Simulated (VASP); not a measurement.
Input for VASP

KPOINTS:
```
Automatic mesh
0
Gamma
5 4 3
0 0 0
```

File POSCAR:
```
AgCl
1.0
  3.9268800000   0.0000000000   0.0000000000
  0.0000000000   4.0030500000   0.0000000000
 -0.5491500000   0.0000000000   5.5724270000
Ag Cl
2 2
Cartesian
  0.6028658256   1.0007625000   1.2152348802
  2.7748641744   3.0022875000   4.3571921198
  2.6347110768   3.0022875000   1.4630964331
  0.7430189232   1.0007625000   4.1093305669
```

**INCAR**
```
SYSTEM  =  AgCl
PREC  =  Accurate; ENCUT  =  300; LREAL  =  .FALSE.
LASPH  =  .TRUE.
EDIFF  =  1E-6; NELM  =  100; ALGO  =  Normal
LMAXMIX  =  4
ISMEAR  =  -1; SIGMA  =  0.01
GGA  =  PS
ISIF  =  2
LWAVE  =  .FALSE.; LCHARG  =  .FALSE.
```

POTCAR, in this order: Ag Cl (PBE.64 set). Program: vasp_std.

Q: Write an equivalent input for the unnamed code.

A: One equivalent input (not run):
Unnamed-code input:
```yaml
crystal:
  lattice:
    - [3.9268800, 0.0000000, 0.0000000]
    - [0.0000000, 4.0030500, 0.0000000]
    - [-0.5491500, 0.0000000, 5.5724270]
  atoms:
    - { symbol: Ag, position: [0.1840200, 0.2500000, 0.2180800] }
    - { symbol: Ag, position: [0.8159800, 0.7500000, 0.7819200] }
    - { symbol: Cl, position: [0.7076600, 0.7500000, 0.2625600] }
    - { symbol: Cl, position: [0.2923400, 0.2500000, 0.7374400] }
kpoints:
  mp_grid: { grid: [5, 4, 3] }
hamiltonian:
  xc: pbesol
  pseudopotentials: { kind: paw }
scf:
  occupations: { method: fermi_dirac, width: 0.01 }
  max_iter: 100
output: { forces: true, stress: true, eigenvalues: true }
```
The two are equivalent in intent, not identical: each code has its own PAW files, so the cut-off isn't converted (ENCUT is set for VASP's; basis.ecutwfc is left out, and the unnamed code then takes the one that its files recommend); the unnamed code stops its SCF on the density residual and VASP on the energy change (EDIFF).

The structure comes from a computed database's AgCl entry; how it stands against other phases isn't given here. The cell was not relaxed at this level.
